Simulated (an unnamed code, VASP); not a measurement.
# AlGaAs2 (AlAs/GaAs(110) interface) in two plane-wave programs

Aim: how closely do two programs agree when they are given the same cell, functional and k mesh? Of the first pair: The structure shown is the start of the unnamed-code relaxation below; VASP solves that cell, so the two are compared at the walk's first step.

Program: the unnamed code. Level of theory: plane waves, with VASP 6.6.1 beside it; PBEsol. Results are calculated unless marked as measured.

**1. Set-up**

The cell holds 32 atoms: 8 Al, 16 As and 8 Ga. Cell: a = 3.997 Å, b = 5.653 Å, c = 32.110 Å, α = 90.0°, β = 90.0°, γ = 90.0°. The structure's axis is c.

**2. The unnamed code: relaxation, PBEsol**

The unnamed code runs on its default PAW (the set named soft_2) files.

The two programs are compared at the cell with which this relaxation starts, whose forces are those of its first step.

input.yaml

```yaml
crystal:
  lattice:
    - [3.997274634, 0.0, 0.0]
    - [0.0, 5.653, 0.0]
    - [0.0, 0.0, 32.1102836185]
  atoms:
    - { symbol: Al, position: [0.0, 0.000538708, 0.0] }
    - { symbol: As, position: [0.5, 0.749461292, 0.0] }
    - { symbol: Al, position: [0.5, 0.500538708, 0.0626454113] }
    - { symbol: As, position: [0.0, 0.249461292, 0.0626454113] }
    - { symbol: Al, position: [0.0, 0.000538708, 0.1252908226] }
    - { symbol: As, position: [0.5, 0.749461292, 0.1252908226] }
    - { symbol: Al, position: [0.5, 0.500538708, 0.1879362339] }
    - { symbol: As, position: [0.0, 0.249461292, 0.1879362339] }
    - { symbol: Al, position: [0.0, 0.000538708, 0.2505816451] }
    - { symbol: As, position: [0.5, 0.749461292, 0.2505816451] }
    - { symbol: Al, position: [0.5, 0.500538708, 0.3132270564] }
    - { symbol: As, position: [0.0, 0.249461292, 0.3132270564] }
    - { symbol: Al, position: [0.0, 0.000538708, 0.3758724677] }
    - { symbol: As, position: [0.5, 0.749461292, 0.3758724677] }
    - { symbol: Al, position: [0.5, 0.500538708, 0.438517879] }
    - { symbol: As, position: [0.0, 0.249461292, 0.438517879] }
    - { symbol: Ga, position: [0.0, 0.000169881, 0.501017879] }
    - { symbol: As, position: [0.5, 0.749830119, 0.501017879] }
    - { symbol: Ga, position: [0.5, 0.500169881, 0.5633724677] }
    - { symbol: As, position: [0.0, 0.249830119, 0.5633724677] }
    - { symbol: Ga, position: [0.0, 0.000169881, 0.6257270564] }
    - { symbol: As, position: [0.5, 0.749830119, 0.6257270564] }
    - { symbol: Ga, position: [0.5, 0.500169881, 0.6880816451] }
    - { symbol: As, position: [0.0, 0.249830119, 0.6880816451] }
    - { symbol: Ga, position: [0.0, 0.000169881, 0.7504362339] }
    - { symbol: As, position: [0.5, 0.749830119, 0.7504362339] }
    - { symbol: Ga, position: [0.5, 0.500169881, 0.8127908226] }
    - { symbol: As, position: [0.0, 0.249830119, 0.8127908226] }
    - { symbol: Ga, position: [0.0, 0.000169881, 0.8751454113] }
    - { symbol: As, position: [0.5, 0.749830119, 0.8751454113] }
    - { symbol: Ga, position: [0.5, 0.500169881, 0.9375] }
    - { symbol: As, position: [0.0, 0.249830119, 0.9375] }
hamiltonian:
  xc: pbesol
kpoints:
  mp_grid: { grid: [8, 6, 1] }
scf:
  occupations: { method: fermi_dirac, width: 0.01 }
  convergence: { dr2_threshold: 1.0e-09 }
output:
  eigenvalues: true
  write_potential: true
  write_density: true
  volumetric_format: npy
  elf: true
relax:
  cell: { fix: [a, b, alpha, beta, gamma] }
  f_tol: 0.01
  max_steps: 40
checkpoint:
  write: sol.run
  compress: false
  write_wavefunctions: false
```

Started as:

```sh
dft run input.yaml --threads 4 --pin off --max-ram 16384MiB --backend cpu --events-out ev --progress --plain --runs-dir out
```

Numbers of over 12 decimals in the logs are rounded to 6 here.

The program printed:

```text
Engine: dft, aarch64-unknown-linux-gnu
Pseudopotentials: kind: paw
Pseudopotential: Al, paw, valence charge 3, recommended cutoff 420 eV (normal), Al.paw
Pseudopotential: As, paw, valence charge 15, recommended cutoff 420 eV (normal), As.paw
Pseudopotential: Ga, paw, valence charge 13, recommended cutoff 420 eV (normal), Ga.paw
Functional definition: PBEsol
  exchange = pbesol_x
  correlation = pbesol_c
Crystal: 32 atoms, lattice volume = 725.583 Å³
Basis set: ecut = 420 eV, 14253 PW (Γ), exchange–correlation on 54×80×432 points (8 copies of the dense FFT grid, shifted against one another)
Bands: 221, of which v1, the nominal top of the filled ones, is band 184 counted from 1 (183 counted from 0)
Symmetry: 4 space group operations
Space group: Pmn21 (ITA 31), of the structure as read, at distance tolerance 9.0e-5 Å
k-points: 20 of 48 (time reversal used)
Non-local potential: Al, projectors of the file, l = 0: 2, l = 1: 2, l = 2: 1
Non-local potential: As, projectors of the file, l = 0: 2, l = 1: 2, l = 2: 3, l = 3: 1
Non-local potential: Ga, projectors of the file, l = 0: 2, l = 1: 2, l = 2: 3, l = 3: 1
PAW form: soft (Blöchl's): semilocal exchange-correlation on the pseudo side does not see the compensation charge
PAW frozen core: Al, regenerated for the run's functional, and the local potential with it (the file was generated under x = pbe(κ = 0.804, μ = 0.219515), c = pbe(β = 0.066725))
PAW frozen core: As, regenerated for the run's functional, and the local potential with it (the file was generated under x = pbe(κ = 0.804, μ = 0.219515), c = pbe(β = 0.066725))
PAW frozen core: Ga, regenerated for the run's functional, and the local potential with it (the file was generated under x = pbe(κ = 0.804, μ = 0.219515), c = pbe(β = 0.066725))
PAW one-centre angular grid: Al, 110 points (default); XC on 64 Gauss nodes
PAW one-centre angular grid: As, 590 points (default); XC on 64 Gauss nodes
PAW one-centre angular grid: Ga, 590 points (default); XC on 64 Gauss nodes
Initial density: superposition of atomic densities (neutral atoms: chi_scale 0, normalization atom), corrected by the library's trained network
Initial wavefunctions: pseudopotential atomic-orbital guess
Functional: x = pbesol(κ = 0.804, μ = 0.123457), c = pbesol(β = 0.046)
SCF iter   1: F=—  HF=-111162.426437 eV  |F-HF|=—  |Δ(HF+E_count)|=         —  Δρ=3.07e-3  dr2=1.28e-1  ethr=1.77e-3  ⟨swp⟩=6.0  Hψ=16134  notcnv=0  defer=123
preconditioner: auto → Resta (q_TF=auto, 2.436 Å⁻¹)  ε∞=3.6  [insulator: Δε(μ)=0.819 eV  Ē_g=12.304 eV  σ=0.010 eV  W_gap=1.00  n_scr=190 (ndim 8)  ℏωp=19.9 eV  f_vac=0.038  D(μ)=0.00/eV (n_scr^D=0)  ε∞_Penn≈3.6]
SCF iter   2: F=—  HF=-111162.383819 eV  |F-HF|=—  |Δ(HF+E_count)|=   4.26e-2  Δρ=1.64e-3  dr2=3.45e-2  ethr=3.47e-5  ⟨swp⟩=3.0  Hψ=8916  notcnv=0  defer=605
SCF iter   3: F=—  HF=-111162.380669 eV  |F-HF|=—  |Δ(HF+E_count)|=   3.15e-3  Δρ=6.56e-4  dr2=1.94e-2  ethr=9.38e-6  ⟨swp⟩=3.2  Hψ=4708  notcnv=0  defer=605
SCF iter   4: F=—  HF=-111162.379547 eV  |F-HF|=—  |Δ(HF+E_count)|=   1.12e-3  Δρ=2.72e-4  dr2=2.10e-3  ethr=5.27e-6  ⟨swp⟩=3.0  Hψ=4648  notcnv=0  defer=605
SCF iter   5: F=—  HF=-111162.379745 eV  |F-HF|=—  |Δ(HF+E_count)|=   1.98e-4  Δρ=1.17e-4  dr2=1.41e-4  ethr=5.71e-7  ⟨swp⟩=2.0  Hψ=5430  notcnv=0  defer=605
SCF iter   6: F=—  HF=-111162.379869 eV  |F-HF|=—  |Δ(HF+E_count)|=   1.24e-4  Δρ=5.01e-5  dr2=2.80e-5  ethr=3.82e-8  ⟨swp⟩=2.0  Hψ=6735  notcnv=0  defer=605
SCF iter   7: F=—  HF=-111162.380058 eV  |F-HF|=—  |Δ(HF+E_count)|=   1.89e-4  Δρ=1.66e-5  dr2=1.45e-6  ethr=7.61e-9  ⟨swp⟩=2.0  Hψ=6289  notcnv=0  defer=605
SCF iter   8: F=—  HF=-111162.380060 eV  |F-HF|=—  |Δ(HF+E_count)|=   2.02e-6  Δρ=4.43e-6  dr2=1.25e-7  ethr=3.93e-10  ⟨swp⟩=2.0  Hψ=7371  notcnv=0  defer=605
SCF iter   9: F=—  HF=-111162.380060 eV  |F-HF|=—  |Δ(HF+E_count)|=   1.07e-7  Δρ=1.28e-6  dr2=2.70e-8  ethr=3.40e-11  ⟨swp⟩=2.0  Hψ=6695  notcnv=0  defer=605
SCF iter  10: F=—  HF=-111162.380060 eV  |F-HF|=—  |Δ(HF+E_count)|=   1.24e-8  Δρ=4.75e-7  dr2=1.44e-9  ethr=7.35e-12  ⟨swp⟩=2.0  Hψ=7495  notcnv=0  defer=605
SCF iter  11: F=-111162.380060 eV  HF=-111162.380060 eV  |F-HF|=2.04e-10  |Δ(HF+E_count)|=   3.25e-9  Δρ=1.67e-7  dr2=3.03e-10  ethr=1.00e-12  ⟨swp⟩=13.2  Hψ=29926  notcnv=0
SCF 1 converged in 11 iterations: F = -111162.380060 eV  dr2 = 3.03e-10
  greatest PAW one-centre occupation: 0.999 electrons in one spin orbital (limit 2), on the As atom at site 29 (counted from 0), in its partial waves of l = 2
relax step   1: F+E_penalty+E_count = -111162.38006021 eV  Δ(F+E_penalty+E_count) = +0.000e0 eV  max|allowed force component| = 2.983e-2 eV/Å  Δτ_max = 0.0000 Å  P = +0.239 GPa  Ω = 725.583 Å³  fix = [a, b, alpha, beta, gamma]  reactions: a +0.412, b +0.290 GPa  (11 SCF iters, accepted)
Crystal: 32 atoms, lattice volume = 725.505 Å³
[...]
k-point 2: bands = [... 180 lower, 6.4270, 6.4293, 6.4886, 6.4981, 8.6560, 8.6725, 8.8370, 9.0907, ... 33 higher]
  k-point 19: bands = [... 180 lower, 6.1395, 6.1395, 6.1770, 6.1770, 8.5396, 8.5396, 9.4088, 9.4088, ... 33 higher]
--- Relaxed structure (2 steps of the walk, 2 accepted, 1 SCFs on fresh bases) ---
  F+E_penalty+E_count = -111162.38029205 eV   max|allowed force component| = 5.160e-3 eV/Å   (the final SCF, on the basis selected at the relaxed cell)
  cell:  # Å, volume = 725.5054 Å³
    - [3.997274634, 0, 0]
    - [0, 5.653, 0]
    - [0, 0, 32.106849]
  atoms:
    - { symbol: Al, position: [-1.4221448983237114e-19, -9.68933724857391e-5, -1.677069707746522e-5] }
    - { symbol: As, position: [0.500000, 0.749264, -7.961015104023149e-6] }
    - { symbol: Al, position: [0.500000, 0.499954, 0.062612] }
    - { symbol: As, position: [-1.2868286513845834e-19, 0.248934, 0.062655] }
    - { symbol: Al, position: [-1.1981599743780204e-19, 5.696768645642896e-5, 0.125305] }
    - { symbol: As, position: [0.500000, 0.749100, 0.125268] }
    - { symbol: Al, position: [0.500000, 0.500127, 0.187929] }
    - { symbol: As, position: [0, 0.249131, 0.187944] }
    - { symbol: Al, position: [-1.0022310041313732e-19, 0.000127319, 0.250589] }
    - { symbol: As, position: [0.500000, 0.749131, 0.250574] }
    - { symbol: Al, position: [0.500000, 0.500057, 0.313213] }
    - { symbol: As, position: [0, 0.249100, 0.313250] }
    - { symbol: Al, position: [-1.527355237387055e-19, -4.564192111151934e-5, 0.375906] }
    - { symbol: As, position: [0.500000, 0.748934, 0.375863] }
    - { symbol: Al, position: [0.500000, 0.499903, 0.438535] }
    - { symbol: As, position: [0, 0.249264, 0.438526] }
    - { symbol: Ga, position: [0, 0.000466909, 0.501130] }
    - { symbol: As, position: [0.500000, 0.750092, 0.501008] }
    - { symbol: Ga, position: [0.500000, 0.500803, 0.563412] }
    - { symbol: As, position: [1.8793169904019294e-19, 0.250658, 0.563388] }
    - { symbol: Ga, position: [0, 0.000530757, 0.625707] }
    - { symbol: As, position: [0.500000, 0.750291, 0.625766] }
    - { symbol: Ga, position: [0.500000, 0.500463, 0.688095] }
    - { symbol: As, position: [0, 0.250225, 0.688068] }
    - { symbol: Ga, position: [0, 0.000462773, 0.750423] }
    - { symbol: As, position: [0.500000, 0.750225, 0.750450] }
    - { symbol: Ga, position: [0.500000, 0.500531, 0.812811] }
    - { symbol: As, position: [1.2571441628722102e-19, 0.250291, 0.812752] }
    - { symbol: Ga, position: [1.669433960140856e-19, 0.000803354, 0.875106] }
    - { symbol: As, position: [0.500000, 0.750658, 0.875130] }
    - { symbol: Ga, position: [0.500000, 0.500467, 0.937388] }
    - { symbol: As, position: [0, 0.250092, 0.937509] }
```

The job ended after 9.7 min (4 threads of Arm Neoverse V1, shared host; peak memory 4.4 GiB).

The column dr2 measures how far the density is from self-consistency, as an energy; F and HF (Harris–Foulkes) agree once it is small.

**3. VASP: single point, PBEsol, start cell, pair 1**

The same cell, functional, mesh and smearing now go to VASP, with its own data sets.

Lines of VASP's logs that name or quote its potential files are left out.

INCAR

```
SYSTEM = AlGaAs2
PREC = Accurate
ENCUT = 400
EDIFF = 1E-06
NELM = 120
ISMEAR = -1
SIGMA = 0.01
LREAL = Auto
ALGO = Normal
GGA = PS
NBANDS = 128
LORBIT = 11
LWAVE = .FALSE.
LCHARG = .FALSE.
ISIF = 2
LASPH = .TRUE.
GGA_COMPAT = .FALSE.
EFERMI = MIDGAP
KPAR = 4
```

POSCAR

```
AlGaAs2
1.0
    3.9972750000      0.0000000000      0.0000000000
    0.0000000000      5.6530000000      0.0000000000
    0.0000000000      0.0000000000     32.1102840000
Al As Ga
8 16 8
Direct
    0.9999999374      0.0005386520      0.0000000000
    0.4999999374      0.5005386520      0.0626453974
    0.9999999374      0.0005386520      0.1252908103
    0.4999999374      0.5005386520      0.1879362232
    0.9999999374      0.0005386520      0.2505816362
    0.4999999374      0.5005386520      0.3132270491
    0.9999999374      0.0005386520      0.3758724620
    0.4999999374      0.5005386520      0.4385178593
    0.4999999374      0.7494613480      0.0000000000
    0.9999999374      0.2494613480      0.0626453974
    0.4999999374      0.7494613480      0.1252908103
    0.9999999374      0.2494613480      0.1879362232
    0.4999999374      0.7494613480      0.2505816362
    0.9999999374      0.2494613480      0.3132270491
    0.4999999374      0.7494613480      0.3758724620
    0.9999999374      0.2494613480      0.4385178593
    0.4999999374      0.7498301787      0.5010178671
    0.9999999374      0.2498301787      0.5633724697
    0.4999999374      0.7498301787      0.6257270412
    0.9999999374      0.2498301787      0.6880816439
    0.4999999374      0.7498301787      0.7504362154
    0.9999999374      0.2498301787      0.8127908181
    0.4999999374      0.7498301787      0.8751453896
    0.9999999374      0.2498301787      0.9374999922
    0.9999999374      0.0001698213      0.5010178671
    0.4999999374      0.5001698213      0.5633724697
    0.9999999374      0.0001698213      0.6257270412
    0.4999999374      0.5001698213      0.6880816439
    0.9999999374      0.0001698213      0.7504362154
    0.4999999374      0.5001698213      0.8127908181
    0.9999999374      0.0001698213      0.8751453896
    0.4999999374      0.5001698213      0.9374999922
```

KPOINTS

```
Automatic mesh
0
Gamma
8 6 1
0 0 0
```

The projector-augmented-wave data sets are Al, As and Ga_d (PBE family, release 64).

Started as:

```sh
mpirun -np 4 vasp_std
```

The program printed:

```text
[banner, memory and clock lines left out]
running    4 mpi-ranks, on    1 nodes
[...]
|                                                                             |
|               ----> ADVICE to this user running VASP <----                  |
|                                                                             |
|     You enforced a specific xc type in the INCAR file but a different       |
|     [... a line on the potential file left out ...]
|     I HOPE YOU KNOW WHAT YOU ARE DOING!                                     |
|                                                                             |

 LDA part: xc-table for (Slater+PW92), standard interpolation
 POSCAR, INCAR and KPOINTS ok, starting setup
[...]
entering main loop
       N       E                     dE             d eps       ncg     rms          rms(c)
DAV:   1     0.171353035012E+04    0.17135E+04   -0.68965E+04  5120   0.155E+03
DAV:   2     0.177398045138E+03   -0.15361E+04   -0.14778E+04  5936   0.418E+02
DAV:   3    -0.125885419049E+03   -0.30328E+03   -0.28293E+03  6136   0.158E+02
DAV:   4    -0.155582940803E+03   -0.29698E+02   -0.29239E+02  6808   0.479E+01
[...]
DAV:  14    -0.153215017614E+03    0.16169E-06   -0.20142E-05  6704   0.567E-02    0.430E-03
DAV:  15    -0.153215019680E+03   -0.20653E-05   -0.14926E-05  5376   0.193E-02    0.126E-03
DAV:  16    -0.153215019996E+03   -0.31644E-06   -0.34371E-06  4048   0.128E-02
   1 F= -.15321502E+03 E0= -.15321502E+03  d E =-.215887E-20
```

Hardware: 4 MPI ranks of Intel Xeon Platinum 8375C at 2.90GHz (Ice Lake), shared host.

OUTCAR, selected parts (step 3):

```text
  Total        2.4849768      1.8331590      0.5368573      0.0000000      0.0000000      0.0000000
  in kB        5.4871365      4.0478420      1.1854475      0.0000000      0.0000000      0.0000000
  external PRESSURE =       3.5734753 kB  Pullay stress =       0.0000000 kB

 POSITION                                       TOTAL-FORCE (eV/Angst)
 -----------------------------------------------------------------------------------
      3.99727      0.00304      0.00000         0.000000     -0.029489      0.004045
      1.99864      2.82954      2.01156         0.000000     -0.008385     -0.006370
      3.99727      0.00304      4.02312         0.000000     -0.004073     -0.000837
      1.99864      2.82954      6.03469         0.000000     -0.004452      0.000999
      3.99727      0.00304      8.04625         0.000000     -0.004452     -0.000999
      1.99864      2.82954     10.05781         0.000000     -0.004073      0.000837
      3.99727      0.00304     12.06937         0.000000     -0.008385      0.006370
      1.99864      2.82954     14.08093         0.000000     -0.029489     -0.004045
      1.99864      4.23671      0.00000         0.000000      0.011405     -0.006917
      3.99727      1.41021      2.01156         0.000000      0.003213      0.020395
      1.99864      4.23671      4.02312         0.000000      0.009342      0.004155
      3.99727      1.41021      6.03469         0.000000      0.005829      0.005705
      1.99864      4.23671      8.04625         0.000000      0.005829     -0.005705
      3.99727      1.41021     10.05781         0.000000      0.009342     -0.004155
[...]
-----------------------------------------------------------------------------------
    total drift:                                0.000859      0.012033      0.000219

  FREE ENERGIE OF THE ION-ELECTRON SYSTEM (eV)
  ---------------------------------------------------
  free  energy   TOTEN  =      -153.2150199961 eV

  energy  without entropy=     -153.2150199961  energy(sigma->0) =     -153.21502000

[... 3 further parts left out ...]
[key lines of the parts left out:]
E-fermi :   4.4207
```

The run ends at a pressure of 0.36 GPa, with forces up to 0.030 eV/Å.

**4. Differences**

Known differences besides the potentials themselves: the data sets hold 368 valence electrons in the unnamed code (on its default PAW (the set named soft_2) files) and 208 in VASP; the cutoff is 420 eV in the unnamed code and 400 eV in VASP (PREC = Accurate, projectors in real space); the unnamed code makes its cores anew for this functional, VASP keeps those of its PBE data sets. Total energies have different zeros and are not compared.

The largest component of a force difference here is 15 meV/Å.

**5. The unnamed code: relaxation, PBEsol**

This run makes the geometry at which the two programs are then compared.

The structure compared here is the end of the unnamed-code relaxation.

This is the run of step 2 again, met here at its other cell.

(Continued in part 2 of 2.)

[Lines on the potential files, build, host, timing and source positions are cut from VASP's logs without a mark.]

[Logs are printed without paths, hosts, clocks, repeated set-up lines and the standing remarks that a program may print on its own settings, such as how far it seeks lower states.]

[Hosts, paths, dates, database ids (printed as entryN), source tags and the programs' standing remarks are cut or masked in the printed files.]

[VASP runs that did not converge can be left out without a line of their own.]
